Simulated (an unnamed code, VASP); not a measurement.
# GeS (honeycomb GeS, 2 layers, AA stacking) in two plane-wave programs, part 2 of 2

Aim: how closely do two programs agree when they are given the same cell, functional and k mesh? The structure shown is the end of the unnamed-code relaxation below.

VASP 6.6.1 and the unnamed code.

So far: Starting point; the unnamed code: relaxation, PBE with D3(BJ).

## 3. VASP: single point, PBE with D3(BJ)

Level of this step: PBE with D3(BJ); plane waves and PAW (S, Ge_d) (VASP).

The same cell, functional, mesh and smearing now go to VASP, with its own data sets.

Lines of VASP's logs that name or quote its potential files are left out.

INCAR

```
SYSTEM = GeS
PREC = Accurate
ENCUT = 500
EDIFF = 1E-06
NELM = 120
ISMEAR = -1
SIGMA = 0.05
LREAL = .FALSE.
ALGO = Normal
GGA = PE
IVDW = 12
NBANDS = 26
LORBIT = 11
LWAVE = .FALSE.
LCHARG = .FALSE.
ISIF = 2
LDIPOL = .TRUE.
IDIPOL = 3
DIPOL = 0.5 0.5 0.5
LVHAR = .TRUE.
LASPH = .TRUE.
GGA_COMPAT = .FALSE.
EFERMI = MIDGAP
NELMDL = -8
```

POSCAR

```
GeS
1.0
    3.4823665028      0.0000000000      0.0000000000
   -1.7411832514      3.0158178567      0.0000000000
    0.0000000000      0.0000000000     23.0200000000
S Ge
2 2
Direct
    0.6666666667      0.3333333333      0.3730363508
    0.6666666667      0.3333333333      0.5678778390
    0.3333333333      0.6666666667      0.4320723310
    0.3333333333      0.6666666667      0.6270134792
```

KPOINTS

```
Automatic mesh
0
Gamma
12 12 1
0 0 0
```

Potentials, in the order of the species: S and Ge_d (PBE family, release 64).

Run with:

```bash
mpirun -np 1 vasp_std
```

Numbers of over 12 decimals in the logs are rounded to 6 here.

The log of the run:

```text
[banner, memory and clock lines left out]
running    1 mpi-ranks, on    1 nodes
 distrk:  each k-point on    1 cores,    1 groups
 distr:  one band on    1 cores,    1 groups

 POSCAR found type information on POSCAR S Ge
 POSCAR found :  2 types and       4 ions
 LDA part: xc-table for (Slater+PW92), standard interpolation
 POSCAR, INCAR and KPOINTS ok, starting setup
 FFT: planning ... GRIDC
 FFT: planning ... GRID_SOFT
 FFT: planning ... GRID
 WAVECAR not read
 entering main loop
       N       E                     dE             d eps       ncg     rms          rms(c)
DAV:   1     0.333114040188E+03    0.33311E+03   -0.19223E+04  1162   0.202E+03
DAV:   2     0.342163136599E+02   -0.29890E+03   -0.29200E+03  1134   0.451E+02
DAV:   3    -0.165138898653E+02   -0.50730E+02   -0.49820E+02  1518   0.159E+02
DAV:   4    -0.184642028253E+02   -0.19503E+01   -0.19450E+01  1118   0.382E+01
DAV:   5    -0.185427288316E+02   -0.78526E-01   -0.78499E-01  1568   0.738E+00
DAV:   6    -0.185438754984E+02   -0.11467E-02   -0.11466E-02  1510   0.754E-01
DAV:   7    -0.185439183060E+02   -0.42808E-04   -0.42807E-04  1574   0.126E-01
DAV:   8    -0.185439207796E+02   -0.24736E-05   -0.24735E-05  1544   0.275E-02    0.916E+00
DAV:   9    -0.181042544631E+02    0.43967E+00   -0.15942E+00  1344   0.915E+00    0.633E+00
DAV:  10    -0.180941654559E+02    0.10089E-01   -0.66909E-01  1206   0.409E+00    0.134E+00
DAV:  11    -0.180872520975E+02    0.69134E-02   -0.99462E-02  1130   0.191E+00    0.554E-01
DAV:  12    -0.180850335616E+02    0.22185E-02   -0.10703E-02  1410   0.540E-01    0.239E-01
DAV:  13    -0.180845898230E+02    0.44374E-03   -0.42310E-03  1404   0.317E-01    0.970E-02
DAV:  14    -0.180845970333E+02   -0.72103E-05   -0.59226E-04  1300   0.155E-01    0.409E-02
[...]
DAV:  19    -0.180848194035E+02   -0.39464E-04   -0.22281E-06   856   0.564E-03    0.448E-03
DAV:  20    -0.180848458744E+02   -0.26471E-04   -0.47750E-06   862   0.515E-03    0.194E-03
DAV:  21    -0.180848513024E+02   -0.54280E-05   -0.54609E-07   934   0.237E-03    0.123E-03
DAV:  22    -0.180848529119E+02   -0.16095E-05   -0.35463E-08   772   0.136E-03    0.560E-04
DAV:  23    -0.180848580927E+02   -0.51809E-05   -0.25224E-07   830   0.159E-03    0.563E-04
DAV:  24    -0.180848594336E+02   -0.13409E-05   -0.65461E-08   878   0.107E-03    0.326E-04
DAV:  25    -0.180848612340E+02   -0.18004E-05   -0.72096E-08   748   0.790E-04    0.183E-04
DAV:  26    -0.180848615591E+02   -0.32513E-06   -0.72079E-09   668   0.468E-04
   1 F= -.19013251E+02 E0= -.19013251E+02  d E =-.549599E-06
```

From OUTCAR (step 3):

```text
ion  position               nearest neighbor table
   1  0.667  0.333  0.373-   3 2.43   3 2.43   3 2.43
   2  0.667  0.333  0.568-   4 2.43   4 2.43   4 2.43
   3  0.333  0.667  0.432-   1 2.43   1 2.43   1 2.43
   4  0.333  0.667  0.627-   2 2.43   2 2.43   2 2.43

  LATTYP: Found a hexagonal cell.
 ALAT       =     3.4823665028
 C/A-ratio  =     6.6104472293

 Subroutine GETGRP returns: Found  6 space group operations
 (whereof  6 operations were pure point group operations)

The static configuration has the point symmetry C_3v.

 Found     19 irreducible k-points:

   k-points           NKPTS =     19   k-points in BZ     NKDIM =     19   number of bands    NBANDS=     26

   dimension x,y,z NGX =    28 NGY =   28 NGZ =  168
   dimension x,y,z NGXF=    56 NGYF=   56 NGZF=  336

   ENCUT  =  500.0 eV  36.75 Ry    6.06 a.u.   6.35  6.35 41.97*2*pi/ulx,y,z

   NELECT =      40.0000    total number of electrons

 k-points in reciprocal lattice and weights: Automatic mesh
   0.00000000  0.00000000  0.00000000       0.007
   0.08333333 -0.00000000  0.00000000       0.042
   0.16666667 -0.00000000  0.00000000       0.042
   0.25000000 -0.00000000  0.00000000       0.042
   0.33333333 -0.00000000  0.00000000       0.042
   0.41666667  0.00000000  0.00000000       0.042
   0.50000000 -0.00000000  0.00000000       0.021
   0.08333333  0.08333333  0.00000000       0.042
   0.16666667  0.08333333  0.00000000       0.083
[...]
0.33333333  0.25000000  0.00000000       0.083
   0.33333333  0.33333333  0.00000000       0.014

 dipolmoment           0.000000      0.000000     -0.084170 electrons x Angstroem

 average (electrostatic) potential at core
       1 -92.9833       2 -93.7729       3 -80.4603       4 -81.1980

 E-fermi :  -1.2682

 k-point     1 :       0.0000    0.0000    0.0000
  band No.  band energies     occupation
    ...
     16      -3.4429      2.00000
     17      -3.4429      2.00000
     18      -2.6642      2.00000
     19      -2.6642      2.00000
     20      -2.0733      2.00000
     21       0.0435      0.00000
     22       1.1837      0.00000
     23       2.1789      0.00000
     24       2.1789      0.00000
     25       2.5104      0.00000
    ...

 k-point     2 :       0.0833   -0.0000    0.0000
  band No.  band energies     occupation
    ...
     16      -3.5679      2.00000
     17      -3.5313      2.00000
     18      -3.2668      2.00000
     19      -2.7894      2.00000
     20      -1.9732      2.00000
     21       0.3893      0.00000
     22       1.4299      0.00000
     23       2.0357      0.00000
     24       2.2990      0.00000
     25       2.6473      0.00000
    ...

 k-point     3 :       0.1667   -0.0000    0.0000
  band No.  band energies     occupation
    ...
     16      -4.3432      2.00000
     17      -3.8752      2.00000
     18      -3.3904      2.00000
     19      -3.0972      2.00000
     20      -1.9487      2.00000
     21       0.3754      0.00000
     22       1.2808      0.00000
     23       1.9989      0.00000
     24       2.5272      0.00000
     25       2.9434      0.00000
    ...

 Edisp (eV)   -0.92839

  Total      -0.07151    -0.07151    -0.01973     0.00000     0.00000     0.00000
  in kB      -0.47391    -0.47391    -0.13075     0.00000     0.00000     0.00000
  external pressure =       -0.36 kB  Pullay stress =        0.00 kB

  energy-cutoff  :      500.00
  volume of cell :      241.76
      direct lattice vectors                 reciprocal lattice vectors
     3.482366503  0.000000000  0.000000000     0.287161044  0.165792506  0.000000000
    -1.741183251  3.015817857  0.000000000     0.000000000  0.331585012  0.000000000
     0.000000000  0.000000000 23.020000000     0.000000000  0.000000000  0.043440487

 POSITION                                       TOTAL-FORCE (eV/Angst)
 -----------------------------------------------------------------------------------
      1.74118      1.00527      8.58730         0.000000      0.000000     -0.008539
      1.74118      1.00527     13.07255         0.000000     -0.000000     -0.009392
     -0.00000      2.01055      9.94631        -0.000000      0.000000      0.006855
     -0.00000      2.01055     14.43385        -0.000000     -0.000000      0.011077
 -----------------------------------------------------------------------------------
    total drift:                                0.000000      0.000000      0.000222

  FREE ENERGIE OF THE ION-ELECTRON SYSTEM (eV)
  ---------------------------------------------------
  free  energy   TOTEN  =       -19.0132513673 eV

  energy  without entropy=      -19.0132508177  energy(sigma->0) =      -19.01325109

 vacuum level on the upper side and lower side of the slab         2.793         4.243

 total charge
# of ion       s       p       d       tot
------------------------------------------
    1        1.364   2.315   0.000   3.679
    2        1.366   2.310   0.000   3.676
    3        1.282   0.879  10.034  12.195
    4        1.281   0.880  10.032  12.193
--------------------------------------------------
tot          5.293   6.384  20.066  31.744

[... 3 further parts left out ...]
```

## 4. Differences

Known differences besides the potentials themselves: the cutoff is 420 eV in the unnamed code and 500 eV in VASP; the unnamed code's pressure holds a Pulay correction, VASP's none. Total energies have different zeros and are not compared.

The two programs side by side:

```csv
quantity,unnamed code,VASP,difference
pressure (GPa),0.00,-0.04,+0.04
gap on the k mesh (eV),1.288,1.304,-0.016
```

The largest component of a force difference here is 9 meV/Å. A gap on the mesh is an upper bound, since the band edges may lie between its points. Where the cell holds vacuum, a pressure given here is an average over it and none of the material.

## 5. Outcome

* difference in gap on the k mesh (single point, PBE with D3(BJ)): -0.016 eV

In words: The difference in gap on the k mesh is -0.016 eV (single point, PBE with D3(BJ)), within the 0.08 eV picked in this series as the mark of a large difference. Such differences can come from data sets, numerical settings and the points named under the comparisons, not from the functional's error against experiment.

[Lines on the potential files, build, host, timing and source positions are cut from VASP's logs without a mark.]

[Logs are printed without paths, hosts, clocks, repeated set-up lines and the standing remarks that a program may print on its own settings, such as how far it seeks lower states.]

[Hosts, paths, dates, database ids (printed as entryN), source tags and the programs' standing remarks are cut or masked in the printed files.]

[VASP runs that did not converge can be left out without a line of their own.]
